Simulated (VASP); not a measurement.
Method: HSE06 screened hybrid, VASP's PBE PAW potentials (set 64) (plane waves; VASP).

VASP input:

KPOINTS:
```
Automatic mesh
0
G
1 1 1
0 0 0
```

INCAR:
```
AEXX=0.25
ALGO=Normal
EDIFF=1E-5
ENCUT=400
GGA=PE
HFSCREEN=0.2
ISIF=0
ISMEAR=0
ISPIN=2
ISYM=0
LASPH=T
LCHARG=F
LHFCALC=T
LMAXMIX=4
LORBIT=10
LREAL=Auto
LWAVE=F
MAGMOM=72*0.0139
NELECT=285.0
NELM=50
NELMIN=4
NUPDOWN=1
PREC=Normal
PRECFOCK=Fast
SIGMA=0.05
SYSTEM=Ga35InN36
```

POSCAR:
```
Ga35InN36
1
    4.8683178927    -8.4321738171     0.0000000000
    4.8683178927     8.4321738171     0.0000000000
    0.0000000000     0.0000000000    10.5562839806
Ga N In
35 36 1
Direct
  0.2219117257   0.1106578575   0.2498471526
  0.1101225443   0.2204431239   0.9998473280
  0.2217671137   0.1103252607   0.7499656048
  0.1078874655   0.2189222899   0.5004163230
  0.2185971357   0.4427831456   0.2461880794
  0.1101292541   0.5563149452   0.9998506741
  0.2191944888   0.4427027513   0.7546305759
  0.1076942539   0.5550393930   0.5005810973
  0.2219931361   0.7779203890   0.2499803088
  0.1109942032   0.8886924324   0.9999378677
  0.2219300420   0.7775652380   0.7500015670
  0.1108773335   0.8885025878   0.4998168641
  0.5556594038   0.1111793444   0.2498042308
  0.4435744397   0.2205167454   0.9997137353
  0.5555815365   0.1108623514   0.7502124556
  0.4441158747   0.2188827672   0.5006204756
  0.5570545838   0.4424878903   0.2463915244
  0.4442905364   0.5554149168   0.0006379424
  0.5563985698   0.4426795325   0.7544412973
  0.5573268505   0.7811309671   0.2463088955
  0.4436832707   0.8897753486   0.9998958518
  0.5565300045   0.7799362825   0.7544669053
  0.4444208148   0.8913578241   0.5004048570
  0.8887087319   0.1111043231   0.2497056003
  0.7777939015   0.2222487019   0.0000105401
  0.8885395471   0.1110759584   0.7500491173
  0.7775673459   0.2219707385   0.4996723757
  0.8886064602   0.4443812961   0.2497915652
  0.7791411564   0.5561497715   0.9999500169
  0.8883845254   0.4438526361   0.7501956286
  0.7798507817   0.5549078958   0.5005459895
  0.8892708639   0.7780124275   0.2501181847
  0.7793188889   0.8897417581   0.9997393250
  0.8887760845   0.7775327087   0.7501872744
  0.7802090121   0.8912674053   0.5005855197
  0.2220570732   0.1109693088   0.4382560378
  0.1101856566   0.2203706521   0.1870778406
  0.2218524473   0.1103483362   0.9375974903
  0.1110400256   0.2220689005   0.6884316832
  0.2037290014   0.4350632991   0.4320671537
  0.1100561184   0.5566340336   0.1870409074
  0.2206194529   0.4435527504   0.9416666901
  0.1108844665   0.5550862646   0.6885798857
  0.2221766923   0.7772220717   0.4383513861
  0.1110577164   0.8887855515   0.1880537607
  0.2219732599   0.7780371254   0.9376360396
  0.1107412033   0.8883714415   0.6877574028
  0.5557073882   0.1109185663   0.4376839442
  0.4433038241   0.2202292824   0.1870301341
  0.5560189216   0.1112932311   0.9377968496
  0.4442662369   0.2219543389   0.6885697416
  0.5637546573   0.4350386346   0.4322604660
  0.4441999652   0.5553520907   0.1901134755
  0.5560651609   0.4436121384   0.9415107766
  0.4439384651   0.5550549151   0.7048158468
  0.5640199005   0.7946906004   0.4322288723
  0.4434424106   0.8896331842   0.1872024263
  0.5561468387   0.7790814415   0.9415615410
  0.4443588385   0.8884174948   0.6884206921
  0.8882560350   0.1107882622   0.4376321082
  0.7777702923   0.2222694399   0.1880117138
  0.8885302341   0.1112833182   0.9376231092
  0.7774915221   0.2219585600   0.6877548443
  0.8881311823   0.4436788752   0.4377006040
  0.7794123623   0.5566657628   0.1872403571
  0.8884605715   0.4439445144   0.9377698902
  0.7770823779   0.5550760306   0.6885591781
  0.8882425266   0.7771993681   0.4384823551
  0.7795503239   0.8896544891   0.1870825826
  0.8892917168   0.7779026715   0.9377427281
  0.7772214705   0.8884168471   0.6885980825
  0.4436917819   0.5548482020   0.5005326516
```

POTCAR, in this order: Ga N In (PBE.64 set). Program: vasp_gam. Read from the step before: WAVECAR.

Q: What will the output report for the largest plane-wave count and FFT grid (NGX, NGY, NGZ)?

A: 
```yaml
largest_plane_wave_count: 7908
FFT grid (NGX, NGY, NGZ): 48 × 48 × 54
```

The cell is a supercell with a defect, built from GaN (wurtzite): In_Ga, charge +3. The cell's shape comes from a PBE relaxation.
